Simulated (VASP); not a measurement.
Level of theory: HSE06 screened hybrid, VASP's PBE PAW potentials (set 64) (plane waves; VASP).

A VASP calculation is set up with these files.

File KPOINTS:
```
Automatic mesh
0
Gamma
1 1 1
0 0 0
```

INCAR:
```
SYSTEM = AsGe63
PREC = Normal
ENCUT = 400
EDIFF = 1E-5
NELM = 50
ALGO = Normal
LREAL = Auto
LASPH = .TRUE.
ISMEAR = 0
SIGMA = 0.05
GGA = PE
LMAXMIX = 4
LWAVE = .FALSE.
LCHARG = .FALSE.
NELMIN = 4
ISYM = 0
NELECT = 258.0
HFSCREEN = 0.2
AEXX = 0.25
LHFCALC = .TRUE.
PRECFOCK = Fast
ISIF = 0
```

### POSCAR
```
AsGe63
11.5673960
  0.9999999587   0.0000000000   0.0000000000
  0.0000000000   0.9999999587   0.0000000000
  0.0000000000   0.0000000000   0.9999999587
Ge As
63 1
direct
  0.5008244990   0.9996737636   0.9996762272
  0.6248917202   0.1266603275   0.1270569165
  0.7511596904   0.2490143191   0.9998047755
  0.8734127797   0.3755687445   0.1266707754
  0.7512328876   0.9992119360   0.2492472693
  0.8733675061   0.1265947487   0.3752654355
  0.0008487756   0.9990902664   0.9992219557
  0.1239284227   0.1256804708   0.1256157867
  0.2506869133   0.2489197077   0.9984610762
  0.3740780351   0.3756474266   0.1254419965
  0.5010355396   0.4989610604   0.9992786249
  0.6241748848   0.6261089754   0.1250472517
  0.7511501401   0.7493985746   0.9981234656
  0.8742678939   0.8757813236   0.1256439912
  0.2506556028   0.9985581916   0.2489619096
  0.3739128584   0.1254870414   0.3759348337
  0.5007158020   0.2490891904   0.2492491045
  0.6263864528   0.3739549159   0.3739613699
  0.7511592938   0.4999112938   0.2488938972
  0.8747520443   0.6261537159   0.3758130914
  0.5009996593   0.9992086510   0.4991542673
  0.6239804373   0.1253551035   0.6260559648
  0.7511956049   0.2487790280   0.4996780617
  0.8747387784   0.3756020369   0.6260888619
  0.7509564964   0.9983909158   0.7493474267
  0.8742376049   0.1256804381   0.8759539042
  0.0009506249   0.4997691810   0.9996890354
  0.1251567947   0.6260441386   0.1271734446
  0.2506460719   0.7496078254   0.9999732299
  0.3741532800   0.8753458877   0.1268070073
  0.0006121471   0.2490351017   0.2490336602
  0.1234589606   0.3757513134   0.3760654207
  0.2508316695   0.4982242098   0.2492411193
  0.3718063014   0.6283137477   0.3732508774
  0.5017882418   0.7494816353   0.2487967448
  0.6239747817   0.8763857114   0.3760207776
  0.0008728198   0.9995952835   0.4995040856
  0.1250234851   0.1266698379   0.6261878281
  0.2506667080   0.2490606352   0.4988015376
  0.3714527635   0.3735117137   0.6286880283
  0.6269056040   0.6282959960   0.6288473681
  0.7510892893   0.7493721267   0.4986271741
  0.8731444264   0.8752887240   0.6257547465
  0.2506568368   0.9992891942   0.7496445237
  0.3738871582   0.1265997211   0.8751366936
  0.5014354366   0.2488506389   0.7495859675
  0.6239180466   0.3755822261   0.8766989316
  0.7512185423   0.4979802429   0.7497790712
  0.8732851588   0.6258068649   0.8749898983
  0.0019012229   0.7496246167   0.2490793104
  0.1245055750   0.8756961669   0.3761274092
  0.0008555438   0.4989541913   0.4991087424
  0.1232147468   0.6259728916   0.6258014444
  0.2506439000   0.7494331276   0.4998546994
  0.3740428860   0.8764607384   0.6259158347
  0.0018734590   0.2489723472   0.7495786024
  0.1243650275   0.3762270512   0.8757236150
  0.2502351205   0.5001929936   0.7497513808
  0.3738856909   0.6260379560   0.8768636356
  0.5001122391   0.7494766004   0.7496956811
  0.6237247165   0.8756953011   0.8755718165
  0.0002375415   0.7494308303   0.7492715629
  0.1237282297   0.8758438291   0.8760772163
  0.5008356286   0.4995392342   0.4999086364
```

POTCAR, in this order: Ge As (PBE.64 set). Program: vasp_gam. Read from the step before: WAVECAR.

What VASP printed:

OUTCAR:
```
 ion  position               nearest neighbor table
   1  0.501  1.000  1.000-  61 2.48  30 2.53  45 2.53   2 2.53
   2  0.625  0.127  0.127-  17 2.46   3 2.51   5 2.51   1 2.53
   3  0.751  0.249  1.000-  26 2.47   4 2.51   2 2.51  47 2.52
   4  0.873  0.376  0.127-  19 2.46   3 2.51  31 2.51  27 2.53
   5  0.751  0.999  0.249-  14 2.47   6 2.51   2 2.51  36 2.52
   6  0.873  0.127  0.375-  23 2.46   5 2.51  31 2.51  37 2.53
   7  0.001  0.999  0.999-  63 2.47   8 2.51  14 2.51  26 2.51
   8  0.124  0.126  0.126-  31 2.47   7 2.51   9 2.52  15 2.52
   9  0.251  0.249  0.998-  45 2.46  57 2.51  10 2.52   8 2.52
  10  0.374  0.376  0.125-  33 2.47  11 2.51  17 2.52   9 2.52
  11  0.501  0.499  0.999-  47 2.46  12 2.51  10 2.51  59 2.52
  12  0.624  0.626  0.125-  35 2.47  11 2.51  19 2.52  13 2.52
  13  0.751  0.749  0.998-  49 2.46  61 2.51  14 2.52  12 2.52
  14  0.874  0.876  0.126-   5 2.47   7 2.51  13 2.52  50 2.52
  15  0.251  0.999  0.249-  30 2.46  51 2.51  16 2.52   8 2.52
  16  0.374  0.125  0.376-  39 2.47  21 2.52  17 2.52  15 2.52
  17  0.501  0.249  0.249-   2 2.46  18 2.51  10 2.52  16 2.52
  18  0.626  0.374  0.374-  17 2.51  23 2.51  19 2.51  64 2.52
  19  0.751  0.500  0.249-   4 2.46  18 2.51  20 2.52  12 2.52
  20  0.875  0.626  0.376-  42 2.47  52 2.52  19 2.52  50 2.52
  21  0.501  0.999  0.499-  36 2.46  22 2.51  55 2.51  16 2.52
  22  0.624  0.125  0.626-  46 2.47  21 2.51  23 2.52  25 2.52
  23  0.751  0.249  0.500-   6 2.46  18 2.51  24 2.52  22 2.52
  24  0.875  0.376  0.626-  48 2.47  52 2.51  23 2.52  56 2.52
...
```

OSZICAR:
```
       N       E                     dE             d eps       ncg     rms          rms(c)
DAV:   1    -0.330082612795E+03   -0.33008E+03   -0.24416E+01   324   0.115E+01    0.710E+00
DAV:   2    -0.330865893225E+03   -0.78328E+00   -0.70242E-01   342   0.117E+00    0.484E+00
DAV:   3    -0.330845798760E+03    0.20094E-01   -0.94212E-02   358   0.527E-01    0.289E+00
DAV:   4    -0.330815207322E+03    0.30591E-01   -0.37703E-02   366   0.354E-01    0.164E+00
DAV:   5    -0.330805470902E+03    0.97364E-02   -0.83381E-03   376   0.166E-01    0.938E-01
DAV:   6    -0.330802084160E+03    0.33867E-02   -0.16874E-03   360   0.808E-02    0.539E-01
DAV:   7    -0.330800995873E+03    0.10883E-02   -0.73939E-04   366   0.543E-02    0.307E-01
DAV:   8    -0.330800704462E+03    0.29141E-03   -0.30954E-04   358   0.341E-02    0.172E-01
DAV:   9    -0.330800649188E+03    0.55274E-04   -0.97139E-05   358   0.193E-02    0.974E-02
DAV:  10    -0.330800652003E+03   -0.28146E-05   -0.29146E-05   254   0.114E-02
   1 F= -.33080065E+03 E0= -.33080065E+03  d E =-.164280E-07
```

File OUTCAR:
```
------------------------ aborting loop because EDIFF is reached ----------------------------------------
  volume of cell :     1547.77
      direct lattice vectors                 reciprocal lattice vectors
    11.567395522  0.000000000  0.000000000     0.086449884  0.000000000  0.000000000
     0.000000000 11.567395522  0.000000000     0.000000000  0.086449884  0.000000000
     0.000000000  0.000000000 11.567395522     0.000000000  0.000000000  0.086449884
 POSITION                                       TOTAL-FORCE (eV/Angst)
 -----------------------------------------------------------------------------------
      5.79324     11.56362     11.56365        -0.224818      0.244542      0.234893
      7.22837      1.46513      1.46972         0.210593     -0.358798     -0.360763
      8.68896      2.88045     11.56514        -0.240112      0.225261      0.286094
     10.10311      4.34435      1.46525         0.376914     -0.195013     -0.351507
      8.68981     11.55828      2.88314        -0.248354      0.301906      0.221530
     10.10259      1.46437      4.34084         0.382438     -0.359475     -0.186512
      0.00982     11.55687     11.55840        -0.277546      0.256905      0.247640
      1.43353      1.45380      1.45305         0.293631     -0.216297     -0.212798
      2.89979      2.87935     11.54959        -0.274923      0.285150      0.211566
      4.32711      4.34526      1.45104         0.244400     -0.286170     -0.212489
      5.79568      5.77168     11.55905        -0.302132      0.276588      0.259996
      7.22008      7.24245      1.44647         0.312829     -0.230988     -0.206468
      8.68885      8.66859     11.54569        -0.298576      0.260186      0.217187
     10.11300     10.13051      1.45337         0.235403     -0.272937     -0.215703
      2.89943     11.55072      2.87984        -0.267317      0.220871      0.282953
      4.32520      1.45156      4.34859         0.249584     -0.218053     -0.288644
      5.79198      2.88131      2.88316        -0.311204      0.235184      0.238257
      7.24566      4.32568      4.32576         0.158015     -0.137312     -0.138001
      8.68896      5.78267      2.87905        -0.259519      0.281316      0.248285
     10.11860      7.24297      4.34718         0.227504     -0.230709     -0.284578
      5.79526     11.55824      5.77391        -0.300805      0.267356      0.264401
      7.21783      1.45003      7.24184         0.313828     -0.215763     -0.230058
      8.68938      2.87773      5.77997        -0.262303      0.252768      0.280694
     10.11845      4.34474      7.24222         0.230003     -0.290798     -0.227653
      8.68661     11.54878      8.66800        -0.290120      0.225616      0.259516
     10.11265      1.45380     10.13251         0.229726     -0.218025     -0.271396
      0.01100      5.78103     11.56380        -0.261857      0.205998      0.237262
      1.44774      7.24170      1.47107         0.155147     -0.244297     -0.368445
      2.89932      8.67101     11.56709        -0.231708      0.215953      0.307066
      4.32798     10.12547      1.46683         0.254518     -0.137701     -0.363471
      0.00708      2.88069      2.88067        -0.319112      0.230182      0.220234
      1.42810      4.34646      4.35010         0.308851     -0.279364     -0.281350
      2.90147      5.76316      2.88307        -0.259951      0.213231      0.228740
      4.30083      7.26795      4.31754         0.321405     -0.299315     -0.158718
      5.80438      8.66955      2.87793        -0.242553      0.237968      0.240009
      7.21776     10.13750      4.34958         0.303695     -0.292570     -0.276388
      0.01010     11.56271      5.77796        -0.261681      0.243573      0.206482
      1.44620      1.46524      7.24336         0.156322     -0.367174     -0.232897
      2.89956      2.88098      5.76983        -0.252021      0.227615      0.200284
      4.29674      4.32056      7.27228         0.319908     -0.168637     -0.293274
      7.25167      7.26775      7.27413         0.184319     -0.308428     -0.304199
      8.68815      8.66828      5.76782        -0.248040      0.237922      0.206669
     10.10001     10.12481      7.23835         0.388333     -0.138045     -0.231107
      2.89945     11.55917      8.67143        -0.237386      0.316959      0.212375
      4.32490      1.46443     10.12305         0.264486     -0.370349     -0.125591
      5.80030      2.87855      8.67076        -0.234180      0.236875      0.232813
      7.21711      4.34451     10.14112         0.305928     -0.278732     -0.285073
      8.68964      5.76033      8.67299        -0.257232      0.221036      0.229805
     10.10163      7.23896     10.12135         0.387729     -0.240635     -0.123490
      0.02199      8.67120      2.88120        -0.244284      0.250761      0.280412
      1.44021     10.12952      4.35081         0.178059     -0.154286     -0.236868
      0.00990      5.77160      5.77339        -0.292701      0.276004      0.266577
      1.42527      7.24088      7.23889         0.308310     -0.215806     -0.210763
      2.89930      8.66899      5.78202        -0.277030      0.259217      0.270400
      4.32670     10.13837      7.24022         0.235634     -0.291558     -0.212780
      0.02167      2.87996      8.67067        -0.241852      0.277020      0.260080
      1.43858      4.35197     10.12984         0.176046     -0.248965     -0.145711
      2.89457      5.78593      8.67267        -0.257376      0.271597      0.249738
      4.32488      7.24163     10.14303         0.238445     -0.224682     -0.290832
      5.78500      8.66949      8.67203        -0.293828      0.256312      0.255283
      7.21487     10.12951     10.12809         0.267825     -0.158697     -0.151038
      0.00275      8.66896      8.66712        -0.332663      0.221644      0.211934
      1.43121     10.13123     10.13393         0.283546     -0.266467     -0.257774
      5.79336      5.77837      5.78264        -0.200190      0.182532      0.167160
 -----------------------------------------------------------------------------------
    total drift:                                0.186226     -0.126417     -0.107618
  FREE ENERGIE OF THE ION-ELECTRON SYSTEM (eV)
  ---------------------------------------------------
  free  energy   TOTEN  =      -330.8006520025 eV

  energy  without entropy=     -330.8006519861  energy(sigma->0) =     -330.80065199

  exchange ACFDT corr.  =         0.00000000  see jH, gK, PRB 81, 115126
```
(Selected blocks of OUTCAR.)

The cell is charged, with a uniform compensating background. The supercell is sampled at Γ alone, which is coarse: total energies, pressure and levels can be off, energies of defects by several tenths of an eV.

The cell is a supercell with a defect, built from Ge (diamond): As_Ge, charge -1. The cell's shape comes from a PBE relaxation. The two sublattices of Ge are shifted against each other throughout the cell (most atoms have one short bond and three longer ones), so the large forces of alternating sign on all atoms aren't a local effect of As. The 258 electrons are two more than fill the valence bands, and in this small cell at Γ alone these two occupy a conduction-band-like level, so the run doesn't show a bound, isolated negative defect. The run is not spin-polarised, so no state with unpaired spins was tried.
